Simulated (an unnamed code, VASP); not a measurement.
# HfGe: VASP beside the unnamed code

Aim: how closely do two programs agree when they are given the same cell, functional and k mesh? The cell is generated by rule, not measured, and may not be a known phase. The cell is taken from a series of runs on this material, whose earlier steps may have relaxed, scaled, displaced or heated it; both programs get it as it stands.

Calculated with the unnamed code; plane waves, with VASP 6.6.1 beside it; PBEsol.

## (1) Set-up

Symmetry: Pm-3m, No. 221, cubic system. The conventional cell has a = 3.307 Å, b = 3.307 Å, c = 3.307 Å, α = 90.00°, β = 90.00°, γ = 90.00°. Hf has 8 Ge at 2.86 Å nearest. Ge has 8 Hf at 2.86 Å nearest. Farther neighbours are not listed.

As a file:

```xyz
2
Lattice="3.3068 0.0000 0.0000 0.0000 3.3068 0.0000 0.0000 0.0000 3.3068" Properties=species:S:1:pos:R:3 pbc="T T T"
Hf    0.0000    0.0000    0.0000
Ge    1.6534    1.6534    1.6534
```

## (2) VASP: relaxation of cell and atoms, PBEsol, pair 1

The relaxed volume is the usual yardstick between codes: in a stiff, nearly cubic crystal its relative difference is about their pressure difference at one cell divided by the bulk modulus.

Lines of VASP's logs that name or quote its potential files are left out.

File INCAR:

```
SYSTEM = HfGe
PREC = Accurate
ENCUT = 500
EDIFF = 1E-07
NELM = 120
ISMEAR = 1
SIGMA = 0.2
LREAL = .FALSE.
ALGO = Normal
GGA = PS
NBANDS = 18
LASPH = .TRUE.
LORBIT = 11
LWAVE = .FALSE.
LCHARG = .FALSE.
ISIF = 3
IBRION = 2
NSW = 80
EDIFFG = -0.005
GGA_COMPAT = .FALSE.
NELMIN = 4
KPAR = 2
```

File POSCAR:

```
HfGe
1.0
    3.3068500000      0.0000000000      0.0000000000
    0.0000000000      3.3068500000      0.0000000000
    0.0000000000      0.0000000000      3.3068500000
Hf Ge
1 1
Direct
    0.0000000000      0.0000000000      0.0000000000
    0.5000000000      0.5000000000      0.5000000000
```

File KPOINTS:

```
Automatic mesh
0
Gamma
16 16 16
0 0 0
```

PAW data sets: Hf_pv and Ge_d (PBE family, release 64).

On the command line:

```console
> mpirun -np 2 vasp_std
```

Numbers of over 12 decimals in the logs are rounded to 6 here.

The log of the run:

```text
[banner, memory and clock lines left out]
running    2 mpi-ranks, on    1 nodes
 distrk:  each k-point on    1 cores,    2 groups
 distr:  one band on    1 cores,    1 groups

 POSCAR found type information on POSCAR HfGe
 POSCAR found :  2 types and       2 ions
|                                                                             |
|               ----> ADVICE to this user running VASP <----                  |
|                                                                             |
|     You enforced a specific xc type in the INCAR file but a different       |
|     [... a line on the potential file left out ...]
|     I HOPE YOU KNOW WHAT YOU ARE DOING!                                     |
|                                                                             |

 LDA part: xc-table for (Slater+PW92), standard interpolation
 POSCAR, INCAR and KPOINTS ok, starting setup
 FFT: planning ... GRIDC
 FFT: planning ... GRID_SOFT
 FFT: planning ... GRID
 WAVECAR not read
 entering main loop
       N       E                     dE             d eps       ncg     rms          rms(c)
DAV:   1     0.134598749758E+03    0.13460E+03   -0.12489E+04  6488   0.286E+03
DAV:   2    -0.369996148702E+01   -0.13830E+03   -0.13484E+03  6444   0.495E+02
DAV:   3    -0.165848771764E+02   -0.12885E+02   -0.12698E+02  7272   0.101E+02
DAV:   4    -0.168670757083E+02   -0.28220E+00   -0.28106E+00  7570   0.148E+01
DAV:   5    -0.168706273156E+02   -0.35516E-02   -0.35510E-02  7364   0.185E+00    0.406E+01
DAV:   6    -0.161954008945E+02    0.67523E+00   -0.20320E+00  8582   0.634E+00    0.261E+01
DAV:   7    -0.161292632798E+02    0.66138E-01   -0.31798E-01  7912   0.697E+00    0.418E+00
DAV:   8    -0.161241860413E+02    0.50772E-02   -0.12552E-02  7434   0.125E+00    0.676E-01
DAV:   9    -0.161233580525E+02    0.82799E-03   -0.51241E-03  7944   0.107E+00    0.262E-01
DAV:  10    -0.161233217452E+02    0.36307E-04   -0.24770E-04  7612   0.154E-01    0.121E-01
DAV:  11    -0.161233219616E+02   -0.21635E-06   -0.10940E-05  7852   0.239E-02    0.164E-02
DAV:  12    -0.161233219594E+02    0.21610E-08   -0.41951E-07  5310   0.523E-03
   1 F= -.16123322E+02 E0= -.16122882E+02  d E =-.161233E+02
 curvature:   0.00 expect dE= 0.000E+00 dE for cont linesearch  0.000E+00
 trial: gam= 0.00000 g(F)=  0.000E+00 g(S)=  0.571E-03 ort = 0.000E+00 (trialstep = 0.100E+01)
 search vector abs. value=  0.571E-03
 bond charge predicted
       N       E                     dE             d eps       ncg     rms          rms(c)
DAV:   1    -0.161312848353E+02   -0.79629E-02   -0.12902E-01  7624   0.547E+00    0.886E-01
DAV:   2    -0.161254012597E+02    0.58836E-02   -0.93703E-03  7704   0.155E+00    0.284E-01
DAV:   3    -0.161236689544E+02    0.17323E-02   -0.20402E-03  7640   0.590E-01    0.996E-02
DAV:   4    -0.161233985708E+02    0.27038E-03   -0.20694E-04  7904   0.138E-01    0.791E-02
DAV:   5    -0.161233626451E+02    0.35926E-04   -0.21808E-05  6740   0.522E-02    0.319E-02
DAV:   6    -0.161233622393E+02    0.40579E-06   -0.61137E-06  7848   0.340E-02    0.568E-03
DAV:   7    -0.161233619325E+02    0.30681E-06   -0.38168E-07  5532   0.798E-03    0.231E-03
DAV:   8    -0.161233619054E+02    0.27088E-07   -0.31248E-08  3254   0.203E-03
   2 F= -.16123362E+02 E0= -.16122926E+02  d E =-.399460E-04
 trial-energy change:   -0.000040  1 .order    0.000002   -0.000571    0.000575
 step:   0.5526(harm=  0.4982)  dis= 0.00000  next Energy=   -16.123487 (dE=-0.165E-03)
 bond charge predicted
       N       E                     dE             d eps       ncg     rms          rms(c)
DAV:   1    -0.161250814809E+02   -0.17195E-02   -0.26012E-02  7626   0.248E+00    0.397E-01
DAV:   2    -0.161239074428E+02    0.11740E-02   -0.18610E-03  7688   0.681E-01    0.127E-01
DAV:   3    -0.161235594077E+02    0.34804E-03   -0.40984E-04  7642   0.265E-01    0.444E-02
DAV:   4    -0.161235034063E+02    0.56001E-04   -0.42200E-05  7886   0.628E-02    0.350E-02
DAV:   5    -0.161234947376E+02    0.86687E-05   -0.44192E-06  6748   0.236E-02    0.141E-02
DAV:   6    -0.161234937553E+02    0.98235E-06   -0.11950E-06  7788   0.151E-02    0.245E-03
DAV:   7    -0.161234937155E+02    0.39806E-07   -0.72203E-08  3172   0.354E-03
   3 F= -.16123494E+02 E0= -.16123056E+02  d E =-.171756E-03
 curvature:  -0.25 expect dE=-0.118E-05 dE for cont linesearch -0.118E-05
 trial: gam= 0.00000 g(F)=  0.849E-65 g(S)=  0.477E-05 ort =-0.522E-04 (trialstep = 0.911E+00)
 search vector abs. value=  0.477E-05
 reached required accuracy - stopping structural energy minimisation
```

Parts of OUTCAR (step 2):

```text
ion  position               nearest neighbor table
   1  0.000  0.000  0.000-   2 2.86   2 2.86   2 2.86   2 2.86   2 2.86   2 2.86   2 2.86   2 2.86

  LATTYP: Found a simple cubic cell.
 ALAT       =     3.3068500000

 Subroutine GETGRP returns: Found 48 space group operations
 (whereof 48 operations were pure point group operations)

The static configuration has the point symmetry O_h .

 Found    165 irreducible k-points:

   k-points           NKPTS =    165   k-points in BZ     NKDIM =    165   number of bands    NBANDS=     18

   dimension x,y,z NGX =    24 NGY =   24 NGZ =   24
   dimension x,y,z NGXF=    48 NGYF=   48 NGZF=   48

   ENCUT  =  500.0 eV  36.75 Ry    6.06 a.u.   6.03  6.03  6.03*2*pi/ulx,y,z

   NELECT =      24.0000    total number of electrons

 k-points in reciprocal lattice and weights: Automatic mesh
   0.00000000  0.00000000  0.00000000       0.000
   0.06250000  0.00000000  0.00000000       0.001
   0.12500000  0.00000000  0.00000000       0.001
   0.18750000  0.00000000  0.00000000       0.001
   0.25000000  0.00000000  0.00000000       0.001
   0.31250000  0.00000000  0.00000000       0.001
   0.37500000  0.00000000  0.00000000       0.001
   0.43750000  0.00000000  0.00000000       0.001
   0.50000000  0.00000000  0.00000000       0.001
[...]
0.50000000  0.50000000  0.43750000       0.001
   0.50000000  0.50000000  0.50000000       0.000

 average (electrostatic) potential at core
       1 -35.2480       2 -71.7486

 E-fermi :   6.7258

 k-point     1 :       0.0000    0.0000    0.0000
  band No.  band energies     occupation
    ...
      7     -17.3543      2.00000
      8     -17.3543      2.00000
      9      -5.0306      2.00000
     10       5.1280      2.00000
     11       5.1280      2.00000
     12       8.7245     -0.00000
     13       8.7245     -0.00000
     14       8.7245     -0.00000
     15      10.4825     -0.00000
     16      10.4825     -0.00000
    ...

 k-point     2 :       0.0625    0.0000    0.0000
  band No.  band energies     occupation
    ...
      7     -17.3543      2.00000
      8     -17.3542      2.00000
      9      -4.9662      2.00000
     10       5.0455      2.00000
     11       5.1572      2.00000
     12       8.5026     -0.00000
     13       8.5026     -0.00000
     14       8.5128     -0.00000
     15      10.4944     -0.00000
     16      10.7362      0.00000
    ...

 k-point     3 :       0.1250    0.0000    0.0000
  band No.  band energies     occupation
    ...
      7     -17.3545      2.00000
      8     -17.3539      2.00000
      9      -4.7754      2.00000
     10       4.7137      2.00000
     11       5.2426      2.00000
     12       8.0447     -0.00000
     13       8.0447     -0.00000
     14       8.2435     -0.00000
     15      10.5289     -0.00000
     16      11.2947      0.00000
    ...

  Total        0.0081225      0.0081225      0.0081225      0.0000000      0.0000000     -0.0000000
  in kB        0.3611617      0.3611617      0.3611617      0.0000000      0.0000000     -0.0000000
  external PRESSURE =       0.3611617 kB  Pullay stress =       0.0000000 kB

  energy-cutoff  :      500.00
  volume of cell :       36.03
      direct lattice vectors                 reciprocal lattice vectors
     3.302934793 -0.000000000 -0.000000000     0.302761048 -0.000000000 -0.000000000
     0.000000000  3.302934793 -0.000000000     0.000000000  0.302761048  0.000000000
     0.000000000 -0.000000000  3.302934793     0.000000000  0.000000000  0.302761048

 POSITION                                       TOTAL-FORCE (eV/Angst)
 -----------------------------------------------------------------------------------
      0.00000      0.00000      0.00000        -0.000000      0.000000      0.000000
      1.65147      1.65147      1.65147         0.000000     -0.000000      0.000000
 -----------------------------------------------------------------------------------
    total drift:                                0.000000      0.000000     -0.000000

  FREE ENERGIE OF THE ION-ELECTRON SYSTEM (eV)
  ---------------------------------------------------
  free  energy   TOTEN  =       -16.1234937155 eV

  energy  without entropy=      -16.1221804471  energy(sigma->0) =      -16.12305596

 reached required accuracy - stopping structural energy minimisation

 total charge
# of ion       s       p       d       tot
------------------------------------------
    1        0.329   6.362   1.671   8.363
    2        1.154   1.265  10.030  12.448
--------------------------------------------------
tot          1.482   7.627  11.701  20.810

[... 3 further parts left out ...]
```

## (3) the unnamed code: relaxation of cell and atoms, PBEsol, pair 1

The unnamed code runs on its default PAW (the set named soft_2) files.

The same cell, functional, mesh and smearing now go to the unnamed code, which takes its cutoff from its data sets.

File input.yaml:

```yaml
crystal:
  lattice:
    - [3.3068498725, 0.0, 0.0]
    - [0.0, 3.3068498725, 0.0]
    - [0.0, 0.0, 3.3068498725]
  atoms:
    - { symbol: Hf, position: [0.0, 0.0, 0.0] }
    - { symbol: Ge, position: [0.5, 0.5, 0.5] }
kpoints:
  mp_grid: { grid: [16, 16, 16] }
hamiltonian:
  xc: pbesol
scf:
  occupations: { method: methfessel_paxton, width: 0.2 }
output:
  forces: true
  stress: true
  eigenvalues: true
  write_density: true
  write_potential: true
  elf: true
  volumetric_format: npy
relax:
  adjacent_minimum: "off"
  f_tol: 0.001
  max_steps: 60
  cell: { stress_tol: 0.01 }
```

On the command line:

```console
> dft run input.yaml --threads 4 --pin off --max-ram 7168MiB --backend cpu --events-out ev --progress --plain --runs-dir out
```

The log of the run:

```text
Engine: dft, x86_64-unknown-linux-gnu
Pseudopotentials: kind: paw
Pseudopotential: Hf, paw, valence charge 26, recommended cutoff 420 eV (normal), Hf.paw
Pseudopotential: Ge, paw, valence charge 14, recommended cutoff 420 eV (normal), Ge.paw
Functional definition: PBEsol
  exchange = pbesol_x
  correlation = pbesol_c
Crystal: 2 atoms, lattice volume = 36.161 Å³
Basis set: ecut = 420 eV, 739 PW (Γ), exchange–correlation on 48×48×48 points (8 copies of the dense FFT grid, shifted against one another)
Bands: 24, of which v1, the nominal top of the filled ones, is band 20 counted from 1 (19 counted from 0)
Symmetry: 48 space group operations
Space group: Pm-3m (ITA 221), of the structure as read, at distance tolerance 3.3e-5 Å
k-points: 165 of 4096
Non-local potential: Hf, projectors of the file, l = 0: 3, l = 1: 2, l = 2: 2, l = 3: 3
Non-local potential: Ge, projectors of the file, l = 0: 2, l = 1: 2, l = 2: 3, l = 3: 1
PAW form: soft (Blöchl's): semilocal exchange-correlation on the pseudo side does not see the compensation charge
PAW frozen core: Hf, regenerated for the run's functional, and the local potential with it (the file was generated under x = pbe(κ = 0.804, μ = 0.219515), c = pbe(β = 0.066725))
PAW frozen core: Ge, regenerated for the run's functional, and the local potential with it (the file was generated under x = pbe(κ = 0.804, μ = 0.219515), c = pbe(β = 0.066725))
PAW one-centre angular grid: Hf, 590 points (default); XC on 64 Gauss nodes
PAW one-centre angular grid: Ge, 590 points (default); XC on 64 Gauss nodes
Initial density: superposition of atomic densities (neutral atoms: chi_scale 0, normalization atom), corrected by the library's trained network
Initial wavefunctions: pseudopotential atomic-orbital guess
Functional: x = pbesol(κ = 0.804, μ = 0.123457), c = pbesol(β = 0.046)
SCF iter   1: F=—  HF=-19852.197241 eV  |F-HF|=—  |Δ(HF+E_count)|=         —  Δρ=3.99e-3  dr2=4.00e-3  ethr=1.77e-3  ⟨swp⟩=4.0  Hψ=13968  notcnv=0
preconditioner: auto → Kerker (q_TF=auto, 2.775 Å⁻¹)  [metal: Δε(μ)=0.004 eV  Ē_g=19.383 eV  σ=0.200 eV  W_gap=0.02  n_scr=18 (ndim 8)  ℏωp=38.1 eV  f_vac=0.000  D(μ)=2.50/eV (n_scr^D=26)]
SCF iter   2: F=—  HF=-19852.197094 eV  |F-HF|=—  |Δ(HF+E_count)|=   1.47e-4  S|Δr|=    0.00e0  Δρ=2.28e-3  dr2=1.31e-3  ethr=9.99e-6  ⟨swp⟩=2.0  Hψ=7791  notcnv=0
SCF iter   3: F=—  HF=-19852.197111 eV  |F-HF|=—  |Δ(HF+E_count)|=   1.66e-5  S|Δr|=    0.00e0  Δρ=6.81e-4  dr2=1.39e-4  ethr=3.28e-6  ⟨swp⟩=2.9  Hψ=6670  notcnv=0
SCF iter   4: F=—  HF=-19852.197060 eV  |F-HF|=—  |Δ(HF+E_count)|=   5.04e-5  S|Δr|=    0.00e0  Δρ=1.45e-4  dr2=3.53e-6  ethr=3.47e-7  ⟨swp⟩=2.0  Hψ=6601  notcnv=0
SCF iter   5: F=—  HF=-19852.197059 eV  |F-HF|=—  |Δ(HF+E_count)|=   1.64e-6  S|Δr|=    0.00e0  Δρ=8.75e-5  dr2=1.51e-6  ethr=8.84e-9  ⟨swp⟩=2.0  Hψ=7307  notcnv=0
SCF iter   6: F=—  HF=-19852.197058 eV  |F-HF|=—  |Δ(HF+E_count)|=   3.40e-7  S|Δr|=    0.00e0  Δρ=3.11e-5  dr2=1.77e-7  ethr=3.77e-9  ⟨swp⟩=2.9  Hψ=7565  notcnv=0
SCF iter   7: F=-19852.197058 eV  HF=-19852.197058 eV  |F-HF|=2.28e-8  |Δ(HF+E_count)|=   2.09e-8  S|Δr|=    0.00e0  Δρ=8.57e-6  dr2=1.52e-8  ethr=2.50e-10  ⟨swp⟩=7.4  Hψ=24726  notcnv=0
SCF 1 converged in 7 iterations: F = -19852.197058 eV  dr2 = 1.52e-8
  greatest PAW one-centre occupation: 0.998 electrons in one spin orbital (limit 2), on the Ge atom at site 1 (counted from 0), in its partial waves of l = 2
relax step   1: F+E_penalty+E_count = -19852.19705826 eV  Δ(F+E_penalty+E_count) = +0.000e0 eV  max|allowed force component| = 7.757e-29 eV/Å  Δτ_max = 0.0000 Å  P = -0.095 GPa  Ω = 36.161 Å³  (7 SCF iters, dr2 threshold 1.00e-7 eV, accepted)
[...]
relax step   2: F+E_penalty+E_count = -19852.19705982 eV  Δ(F+E_penalty+E_count) = -1.558e-6 eV  max|allowed force component| = 1.131e-29 eV/Å  Δτ_max = 0.0000 Å  P = +0.166 GPa  Ω = 36.087 Å³  energy of the carried Pulay correction = +1.775e-5 eV  (4 SCF iters, dr2 threshold 2.27e-8 eV, rejected (line search))
[...]
relax step   3: F+E_penalty+E_count = -19852.19707286 eV  Δ(F+E_penalty+E_count) = -1.460e-5 eV  max|allowed force component| = 2.722e-29 eV/Å  Δτ_max = 0.0000 Å  P = -0.000 GPa  Ω = 36.134 Å³  energy of the carried Pulay correction = +6.485e-6 eV  (9 SCF iters, accepted)
[...]
relax step   4: F+E_penalty+E_count = -19852.19706861 eV  Δ(F+E_penalty+E_count) = +4.247e-6 eV  max|allowed force component| = 1.998e-29 eV/Å  Δτ_max = 0.0000 Å  P = -0.000 GPa  Ω = 36.134 Å³  stress off target by 3.45e-4 GPa  SCF on the basis re-selected at this cell (its energy is not comparable with the rows above)  (5 SCF iters)
basis re-selected at this cell: Δ(F+E_penalty+E_count) = +4.247e-6 eV, ΔP = -0.000 GPa vs the last step (what re-selecting the basis moved, of the pressure what is left beyond the Pulay correction that the steps carried, after the strain that the cell walked since its last selection, with what the two solves' SCF thresholds leave and, on support functions, any second-order correction that the steps lacked; it is no m [...]
SCF converged after 5 iterations
Stability not checked: this state was not tested for a lower state beside it, because cold or Methfessel-Paxton smearing, or corrected tetrahedra, fill the levels in a way that the test cannot read (fill_not_monotonic; see scf.lower_state_search)
Free energy (F): -19852.197069 eV
Harris-Foulkes:  -19852.197069 eV  (|F-HF|=0.00e0)
Internal energy: -19852.195746 eV  (E = F + TS)
E sigma→0 (E₀):  -19852.196738 eV
Entropy (-TS):   -0.001322 eV (-0.661 meV/atom)
Fermi energy:    18.226136 eV
--- Per-component energies (eV) ---
  E_band       = -17.859256
  E_kinetic    = 538.464154
  E_local      = -6996.331843  (includes V_loc(G=0)·N_el)
  E_nonlocal   = -819.316280
  E_hartree    = 3241.740014
  E_xc         = -374.259915
  E_vxc        = -332.846540  (∫ρ·V_xc dr)
  E_paw        = -8785.125900  (= ΣΔE_a)
  E_vpaw       = 1108.691036  (= ΣTr[D̂ρ^β])
  E_aug_tail   = 0.000189  (compensation charges beyond the density's cutoff)
  E_ewald      = -6659.535193
  E_core_change = 2.169028  (= ΣΔE_core)
  E_smearing   = -0.001322  (= −TS)
  E_closure    = 0.000000  (closes the sum)
  Σ components = -19852.197069   (vs F -19852.197069, Δ=0.00e0)
--- Forces (eV/Å), atoms counted from 1 ---
  atom   1  Hf     0.00000000    -0.00000000    -0.00000000
  atom   2  Ge     0.00000000     0.00000000     0.00000000
  max |Σ_I F_I| component: 3.58e-29 eV/Å
--- Stress (GPa, compression-positive) ---
       -0.000345      -0.000000      -0.000000
       -0.000000      -0.000345       0.000000
       -0.000000       0.000000      -0.000345
  P = ⅓ Tr σ = -0.0003 GPa (-0.003 kbar)
--- Band table (eV; the first three rows and the last of 165) ---
  k-point 0: bands = [... 16 lower, 6.4919, 16.6305, 16.6305, 20.2357, 20.2357, 20.2357, 21.9622, 21.9622]
  k-point 1: bands = [... 16 lower, 6.5576, 16.5481, 16.6597, 20.0112, 20.0112, 20.0236, 21.9742, 22.2179]
  k-point 2: bands = [... 16 lower, 6.7491, 16.2172, 16.7452, 19.5503, 19.5503, 19.7539, 22.0089, 22.7774]
  k-point 164: bands = [... 16 lower, 12.5417, 13.6775, 13.6775, 13.6775, 22.1383, 22.1383, 22.1383, 24.1319]
--- Relaxed structure (3 steps of the walk, 2 accepted, 1 SCFs on fresh bases) ---
  F+E_penalty+E_count = -19852.19706861 eV   max|allowed force component| = 1.998e-29 eV/Å   (the final SCF, on the basis selected at the relaxed cell)
  cell:  # Å, volume = 36.1341 Å³
    - [3.306023, 0.0, 0]
    - [0, 3.306023, 0.0]
    - [0, 0.0, 3.306023]
  atoms:
    - { symbol: Hf, position: [0, 0, 0] }
    - { symbol: Ge, position: [0.500000, 0.500000, 0.500000] }
```

Elapsed: 6.7 s, on 4 threads of Intel Xeon 6975P-C (Granite Rapids), shared host; peak memory 0.53 GiB.

## (4) Comparison

Known differences besides the potentials themselves: the data sets hold 40 valence electrons in the unnamed code (on its default PAW (the set named soft_2) files) and 24 in VASP; the cutoff is 420 eV in the unnamed code and 500 eV in VASP; the unnamed code makes its cores anew for this functional, VASP keeps those of its PBE data sets; the unnamed code adds a Pulay correction to the stress that steers its cell, VASP none. Total energies have different zeros and are not compared.

Compared:

| quantity | unnamed code | VASP | difference |
| --- | --- | --- | --- |
| volume (Å³) | 36.13 | 36.03 | +0.28 % |
| edge a after relaxation, in the typed setting (Å) | 3.306 | 3.303 | +0.09 % |

(Continued in part 2 of 2.)

[Lines on the potential files, build, host, timing and source positions are cut from VASP's logs without a mark.]

[Logs are printed without paths, hosts, clocks, repeated set-up lines and the standing remarks that a program may print on its own settings, such as how far it seeks lower states.]

[Hosts, paths, dates, database ids (printed as entryN), source tags and the programs' standing remarks are cut or masked in the printed files.]

[VASP runs that did not converge can be left out without a line of their own.]
